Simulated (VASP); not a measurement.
# Mn5Ge3 with r2SCAN + rVV10: from relaxation to properties, part 6 of 11

How well does r2SCAN + rVV10 reproduce what experiment finds for Mn5Ge3? The cell is relaxed first, and properties follow on it. The start is a computed cell from the Materials Project.

VASP 6.6.1; r2SCAN with rVV10, spin-polarised from a ferromagnetic start; plane waves and PAW (Mn_pv, Ge_d).

Still holding for the runs below: The magnetic state follows from one typed start and may not be the lowest.

So far, moment of the cell, from the last line of the log (μB): step 2 (full relaxation (r2SCAN + rVV10)) 30.4; step 5 (band structure (r2SCAN + rVV10)) 30.4.

## 6. Density of states (r2SCAN + rVV10)

Here the states are counted by energy and projected on the atoms. The mesh is finer than in the run before.

The input, INCAR:

```
SYSTEM = Mn5Ge3
PREC = Accurate
ENCUT = 410
EDIFF = 1E-06
NELM = 100
ISMEAR = -5
SIGMA = 0.2
LREAL = .FALSE.
ALGO = Normal
METAGGA = R2SCAN
LUSE_VDW = .TRUE.
IVDW_NL = 2
BPARAM = 11.95
CPARAM = 0.0093
LASPH = .TRUE.
NBANDS = 178
ISPIN = 2
MAGMOM = 3.491 3.491 3.491 3.491 2.748 3.491 2.748 3.491 2.748 2.748 -0.225 -0.225 -0.225 -0.225 -0.225 -0.225
LMAXMIX = 4
LORBIT = 11
LWAVE = .FALSE.
LCHARG = .FALSE.
KPAR = 8
NEDOS = 2001
```

The input, POSCAR:

```
Mn5Ge3
1.0
    7.1499861161      0.0000000000      0.0000000000
   -3.5749930580      6.1920696132      0.0000000000
    0.0000000000      0.0000000000      4.9646841943
Mn Ge
10 6
Direct
    0.2417158523      0.2417158523      0.7500000000
    0.0000000000      0.7582841377      0.7500000000
    0.7582841377      0.0000000000      0.7500000000
    0.2417158523      0.0000000000      0.2500000000
    0.3333333300      0.6666666700      0.0000000000
    0.7582841377      0.7582841377      0.2500000000
    0.6666666700      0.3333333300      0.0000000000
    0.0000000000      0.2417158523      0.2500000000
    0.3333333300      0.6666666700      0.5000000000
    0.6666666700      0.3333333300      0.5000000000
    0.6052136871      0.0000000000      0.2500000000
    0.6052136871      0.6052136871      0.7500000000
    0.0000000000      0.6052136871      0.2500000000
    0.0000000000      0.3947863129      0.7500000000
    0.3947863129      0.3947863129      0.2500000000
    0.3947863129      0.0000000000      0.7500000000
```

The input, KPOINTS:

```
Automatic mesh
0
Gamma
5 5 6
0 0 0
```

PAW data sets: Mn_pv and Ge_d (PBE family, release 64).

Started as:

```bash
$ mpirun -np 8 vasp_std
```

The program printed:

```text
[banner, memory and clock lines left out]
running    8 mpi-ranks, on    1 nodes
 distrk:  each k-point on    1 cores,    8 groups
 distr:  one band on    1 cores,    1 groups

 POSCAR found type information on POSCAR MnGe
 POSCAR found :  2 types and      16 ions
|                                                                             |
|           W    W    AA    RRRRR   N    N  II  N    N   GGGG   !!!           |
|           W    W   A  A   R    R  NN   N  II  NN   N  G    G  !!!           |
|           W    W  A    A  R    R  N N  N  II  N N  N  G       !!!           |
|           W WW W  AAAAAA  RRRRR   N  N N  II  N  N N  G  GGG   !            |
|           WW  WW  A    A  R   R   N   NN  II  N   NN  G    G                |
|           W    W  A    A  R    R  N    N  II  N    N   GGGG   !!!           |
|                                                                             |
|     For optimal performance we recommend to set                             |
|       NCORE = 2 up to number-of-cores-per-socket                            |
|     NCORE specifies how many cores store one orbital (NPAR=cpu/NCORE).      |
|     This setting can greatly improve the performance of VASP for DFT.       |
|     The default, NCORE=1 might be grossly inefficient on modern             |
|     multi-core architectures or massively parallel machines. Do your        |
|     Unfortunately you need to use the default for GW and RPA                |
|     calculations (for HF NCORE is supported but not extensively tested      |
|     yet).                                                                   |
|                                                                             |

 [... a notice as in an earlier step ...]

 [... a notice as in an earlier step ...]

 LDA part: xc-table for (None), standard interpolation
 POSCAR, INCAR and KPOINTS ok, starting setup
 FFT: planning ... GRIDC
 FFT: planning ... GRID_SOFT
 FFT: planning ... GRID
 WAVECAR not read
 entering main loop
       N       E                     dE             d eps       ncg     rms          rms(c)
Total rVV10 correction in eV:      5.5447490   219.4640394
Total rVV10 correction in eV:      5.5447490   219.4640394
Total rVV10 correction in eV:      5.5447490   219.4640394
Total rVV10 correction in eV:      5.5447490   219.4640394
Total rVV10 correction in eV:      5.5447490   219.4640394
Total rVV10 correction in eV:      5.5447490   219.4640394
Total rVV10 correction in eV:      5.5447490   219.4640394
Total rVV10 correction in eV:      5.5447490   219.4640394
DAV:   1     0.263471810185E+04    0.26347E+04   -0.73009E+04 17754   0.264E+03
DAV:   2     0.267414381260E+03   -0.23673E+04   -0.21727E+04 14240   0.674E+02
DAV:   3    -0.227959788783E+03   -0.49537E+03   -0.44957E+03 14336   0.217E+02
DAV:   4    -0.269106400665E+03   -0.41147E+02   -0.39987E+02 15274   0.677E+01
DAV:   5    -0.270188820582E+03   -0.10824E+01   -0.10809E+01 15456   0.129E+01    0.418E+01
Total rVV10 correction in eV:      5.2880191   219.4640400
Total rVV10 correction in eV:      5.2880191   219.4640400
Total rVV10 correction in eV:      5.2880191   219.4640400
Total rVV10 correction in eV:      5.2880191   219.4640400
Total rVV10 correction in eV:      5.2880191   219.4640400
Total rVV10 correction in eV:      5.2880191   219.4640400
Total rVV10 correction in eV:      5.2880191   219.4640400
Total rVV10 correction in eV:      5.2880191   219.4640400
DAV:   6    -0.235678130767E+03    0.34511E+02   -0.75273E+01 15438   0.472E+01    0.435E+01
Total rVV10 correction in eV:      5.3428107   219.4640385
Total rVV10 correction in eV:      5.3428107   219.4640385
Total rVV10 correction in eV:      5.3428107   219.4640385
Total rVV10 correction in eV:      5.3428107   219.4640385
Total rVV10 correction in eV:      5.3428107   219.4640385
Total rVV10 correction in eV:      5.3428107   219.4640385
Total rVV10 correction in eV:      5.3428107   219.4640385
Total rVV10 correction in eV:      5.3428107   219.4640385
DAV:   7    -0.235841109149E+03   -0.16298E+00   -0.28771E+01 15218   0.341E+01    0.354E+01
Total rVV10 correction in eV:      5.3594061   219.4640370
Total rVV10 correction in eV:      5.3594061   219.4640370
Total rVV10 correction in eV:      5.3594061   219.4640370
Total rVV10 correction in eV:      5.3594061   219.4640370
Total rVV10 correction in eV:      5.3594061   219.4640370
Total rVV10 correction in eV:      5.3594061   219.4640370
Total rVV10 correction in eV:      5.3594061   219.4640370
Total rVV10 correction in eV:      5.3594061   219.4640370
DAV:   8    -0.228379637666E+03    0.74615E+01   -0.10341E+01 15134   0.202E+01    0.119E+01
Total rVV10 correction in eV:      5.3465254   219.4640390
Total rVV10 correction in eV:      5.3465254   219.4640390
Total rVV10 correction in eV:      5.3465254   219.4640390
Total rVV10 correction in eV:      5.3465254   219.4640390
Total rVV10 correction in eV:      5.3465254   219.4640390
Total rVV10 correction in eV:      5.3465254   219.4640390
Total rVV10 correction in eV:      5.3465254   219.4640390
Total rVV10 correction in eV:      5.3465254   219.4640390
DAV:   9    -0.229148856077E+03   -0.76922E+00   -0.19564E+00 15304   0.511E+00    0.632E+00
Total rVV10 correction in eV:      5.3256839   219.4640388
Total rVV10 correction in eV:      5.3256839   219.4640388
Total rVV10 correction in eV:      5.3256839   219.4640388
Total rVV10 correction in eV:      5.3256839   219.4640388
Total rVV10 correction in eV:      5.3256839   219.4640388
Total rVV10 correction in eV:      5.3256839   219.4640388
Total rVV10 correction in eV:      5.3256839   219.4640388
Total rVV10 correction in eV:      5.3256839   219.4640388
DAV:  10    -0.229115161928E+03    0.33694E-01   -0.48402E-01 16060   0.272E+00    0.353E+00
Total rVV10 correction in eV:      5.3249639   219.4640387
Total rVV10 correction in eV:      5.3249639   219.4640387
Total rVV10 correction in eV:      5.3249639   219.4640387
Total rVV10 correction in eV:      5.3249639   219.4640387
Total rVV10 correction in eV:      5.3249639   219.4640387
Total rVV10 correction in eV:      5.3249639   219.4640387
Total rVV10 correction in eV:      5.3249639   219.4640387
Total rVV10 correction in eV:      5.3249639   219.4640387
DAV:  11    -0.229235693214E+03   -0.12053E+00   -0.95265E-02 14884   0.119E+00    0.184E+00
Total rVV10 correction in eV:      5.3239541   219.4640388
Total rVV10 correction in eV:      5.3239541   219.4640388
Total rVV10 correction in eV:      5.3239541   219.4640388
Total rVV10 correction in eV:      5.3239541   219.4640388
Total rVV10 correction in eV:      5.3239541   219.4640388
Total rVV10 correction in eV:      5.3239541   219.4640388
Total rVV10 correction in eV:      5.3239541   219.4640388
Total rVV10 correction in eV:      5.3239541   219.4640388
DAV:  12    -0.229253355307E+03   -0.17662E-01   -0.21413E-02 15376   0.744E-01    0.549E-01
Total rVV10 correction in eV:      5.3235108   219.4640387
Total rVV10 correction in eV:      5.3235108   219.4640387
Total rVV10 correction in eV:      5.3235108   219.4640387
Total rVV10 correction in eV:      5.3235108   219.4640387
Total rVV10 correction in eV:      5.3235108   219.4640387
Total rVV10 correction in eV:      5.3235108   219.4640387
Total rVV10 correction in eV:      5.3235108   219.4640387
Total rVV10 correction in eV:      5.3235108   219.4640387
DAV:  13    -0.229254914166E+03   -0.15589E-02   -0.79534E-03 15302   0.239E-01    0.275E-01
Total rVV10 correction in eV:      5.3234406   219.4640387
Total rVV10 correction in eV:      5.3234406   219.4640387
Total rVV10 correction in eV:      5.3234406   219.4640387
Total rVV10 correction in eV:      5.3234406   219.4640387
Total rVV10 correction in eV:      5.3234406   219.4640387
Total rVV10 correction in eV:      5.3234406   219.4640387
Total rVV10 correction in eV:      5.3234406   219.4640387
Total rVV10 correction in eV:      5.3234406   219.4640387
DAV:  14    -0.229255315645E+03   -0.40148E-03   -0.91833E-04 16304   0.105E-01    0.116E-01
Total rVV10 correction in eV:      5.3239726   219.4640387
Total rVV10 correction in eV:      5.3239726   219.4640387
Total rVV10 correction in eV:      5.3239726   219.4640387
Total rVV10 correction in eV:      5.3239726   219.4640387
Total rVV10 correction in eV:      5.3239726   219.4640387
Total rVV10 correction in eV:      5.3239726   219.4640387
Total rVV10 correction in eV:      5.3239726   219.4640387
Total rVV10 correction in eV:      5.3239726   219.4640387
DAV:  15    -0.229255476213E+03   -0.16057E-03   -0.20883E-04 16262   0.684E-02    0.555E-02
Total rVV10 correction in eV:      5.3241713   219.4640387
Total rVV10 correction in eV:      5.3241713   219.4640387
Total rVV10 correction in eV:      5.3241713   219.4640387
Total rVV10 correction in eV:      5.3241713   219.4640387
Total rVV10 correction in eV:      5.3241713   219.4640387
Total rVV10 correction in eV:      5.3241713   219.4640387
Total rVV10 correction in eV:      5.3241713   219.4640387
Total rVV10 correction in eV:      5.3241713   219.4640387
DAV:  16    -0.229255480589E+03   -0.43768E-05   -0.89560E-05 14936   0.355E-02    0.273E-02
Total rVV10 correction in eV:      5.3241916   219.4640387
Total rVV10 correction in eV:      5.3241916   219.4640387
Total rVV10 correction in eV:      5.3241916   219.4640387
Total rVV10 correction in eV:      5.3241916   219.4640387
Total rVV10 correction in eV:      5.3241916   219.4640387
Total rVV10 correction in eV:      5.3241916   219.4640387
Total rVV10 correction in eV:      5.3241916   219.4640387
Total rVV10 correction in eV:      5.3241916   219.4640387
DAV:  17    -0.229255463091E+03    0.17498E-04   -0.43365E-06 14502   0.971E-03    0.146E-02
Total rVV10 correction in eV:      5.3241995   219.4640387
Total rVV10 correction in eV:      5.3241995   219.4640387
Total rVV10 correction in eV:      5.3241995   219.4640387
Total rVV10 correction in eV:      5.3241995   219.4640387
Total rVV10 correction in eV:      5.3241995   219.4640387
Total rVV10 correction in eV:      5.3241995   219.4640387
Total rVV10 correction in eV:      5.3241995   219.4640387
Total rVV10 correction in eV:      5.3241995   219.4640387
DAV:  18    -0.229255458101E+03    0.49907E-05   -0.17638E-06 11368   0.434E-03    0.851E-03
Total rVV10 correction in eV:      5.3242184   219.4640387
Total rVV10 correction in eV:      5.3242184   219.4640387
Total rVV10 correction in eV:      5.3242184   219.4640387
Total rVV10 correction in eV:      5.3242184   219.4640387
Total rVV10 correction in eV:      5.3242184   219.4640387
Total rVV10 correction in eV:      5.3242184   219.4640387
Total rVV10 correction in eV:      5.3242184   219.4640387
Total rVV10 correction in eV:      5.3242184   219.4640387
DAV:  19    -0.229255447605E+03    0.10496E-04   -0.42773E-07  8948   0.388E-03    0.211E-03
Total rVV10 correction in eV:      5.3242216   219.4640387
Total rVV10 correction in eV:      5.3242216   219.4640387
Total rVV10 correction in eV:      5.3242216   219.4640387
Total rVV10 correction in eV:      5.3242216   219.4640387
Total rVV10 correction in eV:      5.3242216   219.4640387
Total rVV10 correction in eV:      5.3242216   219.4640387
Total rVV10 correction in eV:      5.3242216   219.4640387
Total rVV10 correction in eV:      5.3242216   219.4640387
DAV:  20    -0.229255446032E+03    0.15731E-05   -0.21813E-07  7574   0.140E-03    0.914E-04
Total rVV10 correction in eV:      5.3242224   219.4640387
Total rVV10 correction in eV:      5.3242224   219.4640387
Total rVV10 correction in eV:      5.3242224   219.4640387
Total rVV10 correction in eV:      5.3242224   219.4640387
Total rVV10 correction in eV:      5.3242224   219.4640387
Total rVV10 correction in eV:      5.3242224   219.4640387
Total rVV10 correction in eV:      5.3242224   219.4640387
Total rVV10 correction in eV:      5.3242224   219.4640387
DAV:  21    -0.229255446383E+03   -0.35136E-06   -0.26512E-08  7524   0.605E-04
Total rVV10 correction in eV:      5.3242223   219.4640387
Total rVV10 correction in eV:      5.3242223   219.4640387
Total rVV10 correction in eV:      5.3242223   219.4640387
Total rVV10 correction in eV:      5.3242223   219.4640387
Total rVV10 correction in eV:      5.3242223   219.4640387
Total rVV10 correction in eV:      5.3242223   219.4640387
Total rVV10 correction in eV:      5.3242223   219.4640387
Total rVV10 correction in eV:      5.3242223   219.4640387
Total rVV10 correction in eV:      5.3242225   219.4640387
Total rVV10 correction in eV:      5.3242225   219.4640387
Total rVV10 correction in eV:      5.3242225   219.4640387
Total rVV10 correction in eV:      5.3242225   219.4640387
Total rVV10 correction in eV:      5.3242225   219.4640387
Total rVV10 correction in eV:      5.3242225   219.4640387
Total rVV10 correction in eV:      5.3242225   219.4640387
Total rVV10 correction in eV:      5.3242225   219.4640387
   1 F= -.22925545E+03 E0= -.22925545E+03  d E =0.000000E+00  mag=    30.2313
|                                                                             |
|           W    W    AA    RRRRR   N    N  II  N    N   GGGG   !!!           |
|           W    W   A  A   R    R  NN   N  II  NN   N  G    G  !!!           |
|           W    W  A    A  R    R  N N  N  II  N N  N  G       !!!           |
|           W WW W  AAAAAA  RRRRR   N  N N  II  N  N N  G  GGG   !            |
|           WW  WW  A    A  R   R   N   NN  II  N   NN  G    G                |
|           W    W  A    A  R    R  N    N  II  N    N   GGGG   !!!           |
|                                                                             |
|     Tetrahedron method does not include variations of the Fermi             |
|     occupations, so forces and stress will be inaccurate. We suggest        |
|     using a different smearing scheme ISMEAR = 1 or 2 for metals in         |
|     relaxations.                                                            |
|                                                                             |
```

Run time: 7.6 min. Hardware: 8 MPI ranks of Intel Xeon 6975P-C (Granite Rapids), shared host; peak memory 9.3 GiB; 60 min of CPU time.

OUTCAR, selected parts (step 6):

```text
   k-points           NKPTS =     20   k-points in BZ     NKDIM =     20   number of bands    NBANDS=    178

   NELECT =     214.0000    total number of electrons

 E-fermi :   8.9865

 spin component 1
 k-point     1 :       0.0000    0.0000    0.0000
  band No.  band energies     occupation
    ...
    117       7.6834      1.00000
    118       8.0587      1.00000
    119       8.0863      1.00000
    120       9.1266      0.84988
    121       9.1267      0.83264
    122       9.3914      0.00000
    123       9.3914      0.00000
    124       9.5169      0.00000
    125      10.1457      0.00000
    126      10.1458      0.00000
    ...

 k-point     2 :       0.2000    0.0000    0.0000
  band No.  band energies     occupation
    ...
    117       7.6871      1.00000
    118       7.7620      1.00000
    119       7.9631      1.00000
    120       8.7991      0.99532
    121       8.8097      0.99471
    122       9.3799     -0.06316
    123       9.4688      0.00000
    124       9.6355      0.00000
    125       9.7678      0.00000
    126       9.9548      0.00000
    ...

  Total       -0.6319217     -0.6319217     -0.1737071     -0.0000000      0.0000000      0.0000000
  in kB       -4.6061832     -4.6061832     -1.2661800     -0.0000000      0.0000000      0.0000000
  external PRESSURE =      -3.4928488 kB  Pullay stress =       0.0000000 kB

 POSITION                                       TOTAL-FORCE (eV/Angst)
 -----------------------------------------------------------------------------------
      0.86413      1.49672      3.72351        -0.015934     -0.027598     -0.000000
     -2.71086      4.69535      3.72351        -0.015934      0.027598      0.000000
      5.42172      0.00000      3.72351         0.031868     -0.000000      0.000000
      1.72826      0.00000      1.24117        -0.031868     -0.000000     -0.000000
     -0.00000      4.12805      0.00000         0.000000     -0.000000      0.000000
      2.71086      4.69535      1.24117         0.015934      0.027598      0.000000
      3.57499      2.06402      0.00000        -0.000000     -0.000000      0.000000
     -0.86413      1.49672      1.24117         0.015934     -0.027598      0.000000
     -0.00000      4.12805      2.48234         0.000000     -0.000000      0.000000
      3.57499      2.06402      2.48234        -0.000000     -0.000000      0.000000
      4.32727      0.00000      1.24117        -0.030594     -0.000000      0.000000
      2.16363      3.74753      3.72351        -0.015297     -0.026495     -0.000000
     -2.16363      3.74753      1.24117         0.015297     -0.026495     -0.000000
     -1.41136      2.44454      3.72351        -0.015297      0.026495      0.000000
      1.41136      2.44454      1.24117         0.015297      0.026495     -0.000000
      2.82272      0.00000      3.72351         0.030594     -0.000000     -0.000000
 -----------------------------------------------------------------------------------
    total drift:                                0.000047      0.000081      0.000000

  FREE ENERGIE OF THE ION-ELECTRON SYSTEM (eV)
  ---------------------------------------------------
  free  energy   TOTEN  =      -229.2554463830 eV

  energy  without entropy=     -229.2554463830  energy(sigma->0) =     -229.25544638

 magnetization (x)
# of ion       s       p       d       tot
------------------------------------------
    1        0.007   0.004   3.470   3.480
    2        0.007   0.004   3.470   3.480
    3        0.007   0.004   3.470   3.480
    4        0.007   0.004   3.470   3.480
    5        0.009   0.001   2.717   2.727
    6        0.007   0.004   3.470   3.480
    7        0.009   0.001   2.717   2.727
    8        0.007   0.004   3.470   3.480
    9        0.009   0.001   2.717   2.727
   10        0.009   0.001   2.717   2.727
   11       -0.034  -0.201   0.006  -0.229
   12       -0.034  -0.201   0.006  -0.229
   13       -0.034  -0.201   0.006  -0.229
   14       -0.034  -0.201   0.006  -0.229
   15       -0.034  -0.201   0.006  -0.229
   16       -0.034  -0.201   0.006  -0.229
--------------------------------------------------
tot         -0.125  -1.180  31.725  30.420

[... 7 parts as in an earlier step ...]

[... 14 further parts left out ...]
```

With tetrahedra the forces and stress of a metal are not exact derivatives of the energy.

Numbers from this step:

```
irreducible k-points                              : 20
free energy (TOTEN)                               : -229.2554 eV
Fermi energy                                      : 8.986 eV
pressure                                          : -0.3493 GPa
moment of the cell, from the last line of the log : 30.23 μB
DOS at the Fermi level                            : 7.765 states/eV/cell
```

[end of part 6 of 11]

[Lines on the potential files, build, host, timing and source positions are cut from VASP's logs without a mark.]

[Logs are printed without paths, hosts, clocks, repeated set-up lines and the standing remarks that a program may print on its own settings, such as how far it seeks lower states.]

[Hosts, paths, dates, database ids (printed as entryN), source tags and the programs' standing remarks are cut or masked in the printed files.]

[A measured line is paired with the nearest computed mode of its activity, which favours agreement.]

[In band tables of VASP the shares of atoms and orbitals are scaled to a sum of 1 inside the atoms' spheres.]
